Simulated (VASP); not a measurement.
# Gap, carriers and strain in BiB (F-43m)

Wanted: where the band edges of BiB lie, how heavy the carriers are and how strain moves the gap. The cell is generated by rule, not measured, and may not be a known phase.

Program: VASP 6.6.1. Level of theory: PBE; plane waves and PAW (B, Bi_d), in the first sound run; inputs show where later runs differ. Results are calculated unless marked as measured.

The structure was built from a prototype and need not be the compound's stable phase.

## Step 1: The structure

Symmetry: F-43m, No. 216, cubic system. The conventional cell has a = 5.427 Å, b = 5.427 Å, c = 5.427 Å, α = 90.00°, β = 90.00°, γ = 90.00°. B has 4 Bi at 2.35 Å nearest. Nearest to Bi lie 4 B at 2.35 Å. Farther neighbours are not listed.

## Step 2: Relaxation of the atoms

The cell is kept as given; the atoms are relaxed first, so that no residual force shifts the band edges.

File INCAR:

```
SYSTEM = BiB
PREC = Accurate
ENCUT = 420
EDIFF = 1E-06
NELM = 100
ISMEAR = 0
SIGMA = 0.02
LREAL = .FALSE.
ALGO = Normal
GGA = PE
NBANDS = 15
LORBIT = 11
LWAVE = .FALSE.
LCHARG = .FALSE.
KPAR = 4
IBRION = 2
NSW = 40
ISIF = 2
EDIFFG = -0.005
```

File POSCAR:

```
BiB
1.0
    0.0000000000      2.7135500000      2.7135500000
    2.7135500000      0.0000000000      2.7135500000
    2.7135500000      2.7135500000      0.0000000000
B Bi
1 1
Direct
    0.0000000000      0.0000000000      0.0000000000
    0.2500000000      0.2500000000      0.2500000000
```

File KPOINTS:

```
Automatic mesh
0
Gamma
10 10 10
0 0 0
```

Potentials, in the order of the species: B and Bi_d (PBE family, release 64).

Command:

```console
$ mpirun -np 4 vasp_std
```

Log:

```text
[banner, memory and clock lines left out]
running    4 mpi-ranks, on    1 nodes
 distrk:  each k-point on    1 cores,    4 groups
 distr:  one band on    1 cores,    1 groups

 POSCAR found type information on POSCAR B Bi
 POSCAR found :  2 types and       2 ions
 LDA part: xc-table for (Slater+PW92), standard interpolation
 POSCAR, INCAR and KPOINTS ok, starting setup
 FFT: planning ... GRIDC
 FFT: planning ... GRID_SOFT
 FFT: planning ... GRID
 WAVECAR not read
 entering main loop
       N       E                     dE             d eps       ncg     rms          rms(c)
DAV:   1     0.122870660159E+03    0.12287E+03   -0.90120E+03  1410   0.125E+03
DAV:   2    -0.199734312550E+01   -0.12487E+03   -0.12098E+03  1515   0.321E+02
DAV:   3    -0.957999053830E+01   -0.75826E+01   -0.75552E+01  1788   0.842E+01
DAV:   4    -0.974511411966E+01   -0.16512E+00   -0.16510E+00  1803   0.135E+01
DAV:   5    -0.974961215650E+01   -0.44980E-02   -0.44980E-02  1918   0.190E+00    0.398E+00
DAV:   6    -0.899464101859E+01    0.75497E+00   -0.15370E+00  1836   0.920E+00    0.147E+00
DAV:   7    -0.897212681484E+01    0.22514E-01   -0.20966E-01  1648   0.234E+00    0.757E-01
DAV:   8    -0.897030535111E+01    0.18215E-02   -0.23558E-02  1840   0.161E+00    0.114E-01
DAV:   9    -0.897001031869E+01    0.29503E-03   -0.31098E-03  1919   0.653E-01    0.527E-02
DAV:  10    -0.897012340024E+01   -0.11308E-03   -0.35340E-04  1752   0.169E-01    0.263E-02
DAV:  11    -0.897015591011E+01   -0.32510E-04   -0.83771E-05  1645   0.982E-02    0.789E-03
DAV:  12    -0.897015477001E+01    0.11401E-05   -0.59853E-06  1803   0.213E-02    0.269E-03
DAV:  13    -0.897015518794E+01   -0.41793E-06   -0.10621E-06  1331   0.723E-03
   1 F= -.89701552E+01 E0= -.89701552E+01  d E =-.897016E+01
 curvature:   0.00 expect dE= 0.000E+00 dE for cont linesearch  0.000E+00
 trial: gam= 0.00000 g(F)=  0.441E-47 g(S)=  0.000E+00 ort = 0.000E+00 (trialstep = 0.100E+01)
 search vector abs. value=  0.100E-09
 reached required accuracy - stopping structural energy minimisation
```

The job ended after 4.6 s (4 MPI ranks of AMD EPYC 9R45, shared host; peak memory 0.55 GiB).

Lines that name or quote the potential files are left out of all logs, and their timing lines are given in words.

Parts of OUTCAR (step 2):

```text
ion  position               nearest neighbor table
   1  0.000  0.000  0.000-   2 2.35   2 2.35   2 2.35   2 2.35
   2  0.250  0.250  0.250-   1 2.35   1 2.35   1 2.35   1 2.35

  LATTYP: Found a face centered cubic cell.
 ALAT       =     5.4271000000

 Subroutine GETGRP returns: Found 24 space group operations
 (whereof 24 operations were pure point group operations)

The static configuration has the point symmetry T_d .

 Found     47 irreducible k-points:

   k-points           NKPTS =     47   k-points in BZ     NKDIM =     47   number of bands    NBANDS=     15

   dimension x,y,z NGX =    28 NGY =   28 NGZ =   28
   dimension x,y,z NGXF=    56 NGYF=   56 NGZF=   56

   ENCUT  =  420.0 eV  30.87 Ry    5.56 a.u.   6.41  6.41  6.41*2*pi/ulx,y,z

   NELECT =      18.0000    total number of electrons

 k-points in reciprocal lattice and weights: Automatic mesh
   0.00000000  0.00000000  0.00000000       0.001
   0.10000000  0.00000000  0.00000000       0.008
   0.20000000  0.00000000  0.00000000       0.008
   0.30000000  0.00000000  0.00000000       0.008
   0.40000000  0.00000000  0.00000000       0.008
   0.50000000  0.00000000  0.00000000       0.004
   0.10000000  0.10000000  0.00000000       0.006
   0.20000000  0.10000000  0.00000000       0.024
   0.30000000  0.10000000  0.00000000       0.024
[...]
-0.30000000  0.40000000  0.20000000       0.024
  -0.30000000  0.50000000  0.20000000       0.012

 average (electrostatic) potential at core
       1 -26.0171       2-103.6978

 E-fermi :   7.6945

 k-point     1 :       0.0000    0.0000    0.0000
  band No.  band energies     occupation
    ...
      5     -15.5548      2.00000
      6      -6.8593      2.00000
      7       7.5526      2.00000
      8       7.5526      2.00000
      9       7.5526      2.00000
     10       8.0902      0.00000
     11      10.4103      0.00000
     12      10.4103      0.00000
     13      10.4103      0.00000
     14      13.8882      0.00000
    ...

 k-point     2 :       0.1000    0.0000    0.0000
  band No.  band energies     occupation
    ...
      5     -15.5547      2.00000
      6      -6.7260      2.00000
      7       5.9270      2.00000
      8       7.2932      2.00000
      9       7.2932      2.00000
     10       8.7053      0.00000
     11      10.7215      0.00000
     12      10.7215      0.00000
     13      10.7895      0.00000
     14      14.7319      0.00000
    ...

 k-point     3 :       0.2000    0.0000    0.0000
  band No.  band energies     occupation
    ...
      5     -15.5527      2.00000
      6      -6.3350      2.00000
      7       3.8156      2.00000
      8       6.7809      2.00000
      9       6.7809      2.00000
     10       8.5783      0.00000
     11      11.3015      0.00000
     12      11.3015      0.00000
     13      11.8238      0.00000
     14      15.6132      0.00000
    ...

  Total        1.0725838      1.0725838      1.0725838      0.0000000      0.0000000     -0.0000000
  in kB       43.0029566     43.0029566     43.0029566      0.0000000      0.0000000     -0.0000000
  external PRESSURE =      43.0029566 kB  Pullay stress =       0.0000000 kB

  energy-cutoff  :      420.00
  volume of cell :       39.96
      direct lattice vectors                 reciprocal lattice vectors
     0.000000000  2.713550000  2.713550000    -0.184260471  0.184260471  0.184260471
     2.713550000  0.000000000  2.713550000     0.184260471 -0.184260471  0.184260471
     2.713550000  2.713550000  0.000000000     0.184260471  0.184260471 -0.184260471

 POSITION                                       TOTAL-FORCE (eV/Angst)
 -----------------------------------------------------------------------------------
      0.00000      0.00000      0.00000         0.000000      0.000000      0.000000
      1.35678      1.35678      1.35678        -0.000000     -0.000000     -0.000000
 -----------------------------------------------------------------------------------
    total drift:                                0.000000      0.000000      0.000000

  FREE ENERGIE OF THE ION-ELECTRON SYSTEM (eV)
  ---------------------------------------------------
  free  energy   TOTEN  =        -8.9701551879 eV

  energy  without entropy=       -8.9701551879  energy(sigma->0) =       -8.97015519

 reached required accuracy - stopping structural energy minimisation

 total charge
# of ion       s       p       d       tot
------------------------------------------
    1        0.677   1.031   0.000   1.708
    2        1.419   1.636   9.969  13.025
--------------------------------------------------
tot          2.096   2.668   9.969  14.732

[... 3 further parts left out ...]
```

The gap is read on the k-mesh alone, so it is an upper bound where the band edges lie off the mesh. The run keeps the 24 symmetry operations of its start, so it cannot find a distortion of lower symmetry.

The forces vanish from the start, and no atom moves.

Numbers from this step:

* SCF cycles: 13
* electrons: 18
* bands: 15
* irreducible k-points: 47
* symmetry operations: 24
* free energy (TOTEN): -8.970 eV
* Fermi energy: 7.694 eV
* pressure: 4.300 GPa
* metallic: no
* valence top at k: 0, 0, 0
* conduction bottom at k: 0, 0, 0
* least direct gap at k: 0, 0, 0
* gap on the k-mesh: 0.5376 eV
* least direct gap on the k-mesh: 0.5376 eV

## Step 3: Bands on a dense mesh

A dense even mesh and a path are solved together, since either alone can miss a band edge.

INCAR, as its differences from that of step 2:

```diff
@@ -10,3 +10,3 @@
 GGA = PE
-NBANDS = 15
+NBANDS = 21
 LORBIT = 11
@@ -15,5 +15,2 @@
 KPAR = 4
-IBRION = 2
-NSW = 40
 ISIF = 2
-EDIFFG = -0.005
```

POSCAR is that of step 2.

File KPOINTS:

```
Automatic mesh
0
Gamma
12 12 12
0 0 0
```

File KPOINTS_OPT:

```
Line mode
24
Line-mode
Reciprocal
  0.00000000   0.00000000   0.00000000 GAMMA
  0.50000000   0.00000000   0.50000000 X

  0.50000000   0.00000000   0.50000000 X
  0.50000000   0.25000000   0.75000000 W

  0.50000000   0.25000000   0.75000000 W
  0.37500000   0.37500000   0.75000000 K

  0.37500000   0.37500000   0.75000000 K
  0.00000000   0.00000000   0.00000000 GAMMA

  0.00000000   0.00000000   0.00000000 GAMMA
  0.50000000   0.50000000   0.50000000 L

  0.50000000   0.50000000   0.50000000 L
  0.62500000   0.25000000   0.62500000 U

  0.62500000   0.25000000   0.62500000 U
  0.50000000   0.25000000   0.75000000 W

  0.50000000   0.25000000   0.75000000 W
  0.50000000   0.50000000   0.50000000 L

  0.50000000   0.50000000   0.50000000 L
  0.37500000   0.37500000   0.75000000 K

  0.62500000   0.25000000   0.62500000 U
  0.50000000   0.00000000   0.50000000 X
```

Command:

```console
$ mpirun -np 4 vasp_std
```

Log:

```text
[... set-up lines as in an earlier step ...]
 entering main loop
       N       E                     dE             d eps       ncg     rms          rms(c)
DAV:   1     0.144922828335E+03    0.14492E+03   -0.81458E+03  3073   0.894E+02
DAV:   2     0.175660780005E+01   -0.14317E+03   -0.13530E+03  3132   0.285E+02
DAV:   3    -0.948155299859E+01   -0.11238E+02   -0.11160E+02  3646   0.753E+01
DAV:   4    -0.974170552940E+01   -0.26015E+00   -0.26002E+00  3629   0.117E+01
DAV:   5    -0.975016014310E+01   -0.84546E-02   -0.84542E-02  3967   0.216E+00    0.398E+00
DAV:   6    -0.899768518415E+01    0.75247E+00   -0.11710E+00  3985   0.657E+00    0.145E+00
DAV:   7    -0.897323063655E+01    0.24455E-01   -0.16728E-01  3743   0.169E+00    0.761E-01
DAV:   8    -0.897136347237E+01    0.18672E-02   -0.18109E-02  4099   0.109E+00    0.102E-01
DAV:   9    -0.897132233234E+01    0.41140E-04   -0.23174E-03  4251   0.458E-01    0.521E-02
DAV:  10    -0.897140567673E+01   -0.83344E-04   -0.25347E-04  3634   0.954E-02    0.247E-02
DAV:  11    -0.897143781413E+01   -0.32137E-04   -0.52183E-05  3650   0.579E-02    0.691E-03
DAV:  12    -0.897143748582E+01    0.32831E-06   -0.26407E-06  3694   0.114E-02
   1 F= -.89714375E+01 E0= -.89714375E+01  d E =-.494524E-18
 Start KPOINTS_OPT (optional k-point list driver)
k-point batch [1-72\240]
       N       E                     dE             ncg
DAV:   1     0.463224057682E+03   -0.37148E+05     3111
DAV:   2    -0.971587659681E+04   -0.10179E+05     3133
DAV:   3    -0.105169853652E+05   -0.80111E+03     3760
DAV:   4    -0.105360618754E+05   -0.19077E+02     3768
DAV:   5    -0.105366216040E+05   -0.55973E+00     3936
DAV:   6    -0.105366531393E+05   -0.31535E-01     4338
DAV:   7    -0.105366533331E+05   -0.19384E-03     3966
DAV:   8    -0.105366533353E+05   -0.21826E-05     3176
DAV:   9    -0.105366533358E+05   -0.45220E-06     2392
[...]
k-point batch [217-240\240]
       N       E                     dE             ncg
DAV:   1     0.272223306483E+05   -0.15018E+05     1028
DAV:   2     0.238598298826E+05   -0.33625E+04     1042
DAV:   3     0.235981083521E+05   -0.26172E+03     1292
DAV:   4     0.235920229970E+05   -0.60854E+01     1248
DAV:   5     0.235918381397E+05   -0.18486E+00     1368
DAV:   6     0.235918281875E+05   -0.99523E-02     1416
DAV:   7     0.235918281318E+05   -0.55632E-04     1389
DAV:   8     0.235918281313E+05   -0.57030E-06     1062
```

Elapsed: 21 s, on 4 MPI ranks; peak memory 0.7 GiB.

OUTCAR, selected parts (step 3):

```text
The static configuration has the point symmetry T_d .

 Found     72 irreducible k-points:

   k-points           NKPTS =     72   k-points in BZ     NKDIM =     72   number of bands    NBANDS=     21

   NELECT =      18.0000    total number of electrons

 E-fermi :   7.6638

 k-point     1 :       0.0000    0.0000    0.0000
  band No.  band energies     occupation
    ...
      5     -15.5549      2.00000
      6      -6.8597      2.00000
      7       7.5518      2.00000
      8       7.5518      2.00000
      9       7.5518      2.00000
     10       8.0894      0.00000
     11      10.4102      0.00000
     12      10.4102      0.00000
     13      10.4102      0.00000
     14      13.8871      0.00000
    ...

 k-point     2 :       0.0833    0.0000    0.0000
  band No.  band energies     occupation
    ...
      5     -15.5548      2.00000
      6      -6.7669      2.00000
      7       6.2667      2.00000
      8       7.3645      2.00000
      9       7.3645      2.00000
     10       8.6611      0.00000
     11      10.6352      0.00000
     12      10.6352      0.00000
     13      10.6656      0.00000
     14      14.5054      0.00000
    ...

  Total        1.0734297      1.0734297      1.0734297      0.0000000      0.0000000      0.0000000
  in kB       43.0368745     43.0368745     43.0368745      0.0000000      0.0000000      0.0000000
  external PRESSURE =      43.0368745 kB  Pullay stress =       0.0000000 kB

 POSITION                                       TOTAL-FORCE (eV/Angst)
 -----------------------------------------------------------------------------------
      0.00000      0.00000      0.00000        -0.000000     -0.000000     -0.000000
      1.35678      1.35678      1.35678         0.000000      0.000000      0.000000
 -----------------------------------------------------------------------------------
    total drift:                                0.000000      0.000000      0.000000

  FREE ENERGIE OF THE ION-ELECTRON SYSTEM (eV)
  ---------------------------------------------------
  free  energy   TOTEN  =        -8.9714374858 eV

  energy  without entropy=       -8.9714374858  energy(sigma->0) =       -8.97143749

 total charge
# of ion       s       p       d       tot
------------------------------------------
    1        0.677   1.031   0.000   1.708
    2        1.419   1.636   9.969  13.024
--------------------------------------------------
tot          2.097   2.667   9.969  14.732

[... 6 parts as in an earlier step ...]

[... 6 further parts left out ...]
```

Numbers from this step:

* SCF cycles: 12
* bands: 21
* irreducible k-points: 72
* free energy (TOTEN): -8.971 eV
* Fermi energy: 7.664 eV
* pressure: 4.304 GPa
* least gap on mesh and path: 0.5374 eV
* least direct gap on mesh and path: 0.5376 eV

The electronic bands at the labelled points (eV, zero at the valence-band top; v1 is the highest filled band, c1 the lowest empty one):

```tsv
point	v3	v2	v1	c1	c2	c3	c4
Γ	0.00	0.00	0.00	0.54	2.86	2.86	2.86
0.48 of the way	-4.25	-2.23	-2.23	1.12	2.63	5.81	5.81
X	-7.99	-3.60	-3.60	0.86	0.96	8.50	8.90
0.52 of the way	-7.82	-4.24	-4.01	2.08	2.10	7.25	7.43
W	-7.64	-4.73	-4.31	3.42	3.89	5.22	6.16
0.52 of the way	-7.66	-4.93	-3.65	2.22	3.74	6.15	6.91
K	-7.68	-5.03	-3.07	1.32	3.70	7.23	7.45
0.48 of the way	-5.33	-3.45	-1.12	2.05	4.24	4.41	4.58
Γ	0.00	0.00	0.00	0.54	2.86	2.86	2.86
0.52 of the way	-4.97	-1.07	-1.07	0.86	4.02	4.02	4.96
L	-7.89	-1.66	-1.66	0.54	4.23	4.23	6.02
0.48 of the way	-7.66	-3.76	-2.24	1.77	3.84	5.31	6.57
U	-7.68	-5.03	-3.07	1.32	3.70	7.23	7.45
0.48 of the way	-7.66	-4.93	-3.65	2.22	3.74	6.15	6.91
W	-7.64	-4.73	-4.31	3.42	3.89	5.22	6.16
0.52 of the way	-7.61	-4.04	-2.59	2.30	3.54	5.35	6.96
L	-7.89	-1.66	-1.66	0.54	4.23	4.23	6.02
0.52 of the way	-7.63	-3.98	-2.32	1.78	3.92	5.48	6.56
K	-7.68	-5.03	-3.07	1.32	3.70	7.23	7.45
jump to U	-7.68	-5.03	-3.07	1.32	3.70	7.23	7.45
0.48 of the way	-7.90	-4.27	-3.45	1.02	1.98	7.94	8.30
X	-7.99	-3.60	-3.60	0.86	0.96	8.50	8.90
```

Of the projections kept (B, Bi), the largest for each band there; the rest of the weight can lie on other orbitals:

```tsv
point	v3	v2	v1	c1	c2	c3	c4
Γ	B 0.55	B 0.55	B 0.55	B 0.64	Bi 0.83	Bi 0.83	Bi 0.83
X	B 0.58	Bi 0.60	Bi 0.60	Bi 0.58	Bi 0.53	B 0.90	B 0.55
W	B 0.62	Bi 0.69	Bi 0.60	B 0.72	B 0.71	Bi 0.66	Bi 0.98
K	B 0.59	Bi 0.66	Bi 0.59	Bi 0.54	B 0.68	Bi 0.52	Bi 0.60
Γ	B 0.55	B 0.55	B 0.55	B 0.64	Bi 0.83	Bi 0.83	Bi 0.83
L	Bi 0.53	Bi 0.55	Bi 0.55	B 0.55	Bi 0.72	Bi 0.72	B 0.74
```

The electronic bands as a text plot (rows in eV, shown from -8.0 to 6.3 only):

```
    6.0 |    +       +++  ++      +     +++  +    +    +++
    5.4 |            ++    ++          +    +    ++ ++     +
    4.8 |   +               +++       +    +       +  +   +
    4.2 |  +             +++++ +     ++++++  ++    +   +++ +++
    3.6 | +          ++++     +++   ++     ++  ++++ +++   +
    3.1 |+           ++        ++++++            + ++         +
    2.5 | ++++      +  +                             +
    1.9 |  +  ++   +      ++++++            ++  +     +    ++  +
    1.3 | + ++  +++     ++      ++ +++     +  ++       +  +  ++++
    0.7 |+    ++++                +   +++++             ++      +
    0.1 |*                      ****
   -0.5 | *                   ** *  **
   -1.1 | **                 *  *  *  **
   -1.7 |   *               *  *        ****           ****
   -2.3 |  * *            **    *   *       **       *** * *
   -2.9 |     *          *    **           *  **          * **
   -3.5 |   *  ****    **    *       *      *   *   * *       ***
   -4.1 |          ****     *                    *** *     *   *
   -4.7 |    *      ****   *  *       *      *  *****       * *
   -5.3 |               ***  *                **             *
   -5.9 |     *                        *
   -6.5 |      *            *
   -7.1 |                 **            *
   -7.7 |       **********               ************************
         Γ       X    W  K        Γ      L     U  W     L   K|U X
```

At this level the gap is 0.54 eV. At 4.3 GPa the cell is away from the equilibrium volume of this level: left free, it would expand.

(Part 1 of 8 ends here.)

[Lines on the potential files, build, host, timing and source positions are cut from VASP's logs without a mark.]

[Logs are printed without paths, hosts, clocks, repeated set-up lines and the standing remarks that a program may print on its own settings, such as how far it seeks lower states.]

[Hosts, paths, dates, database ids (printed as entryN), source tags and the programs' standing remarks are cut or masked in the printed files.]

[In band tables of VASP the shares of atoms and orbitals are scaled to a sum of 1 inside the atoms' spheres.]
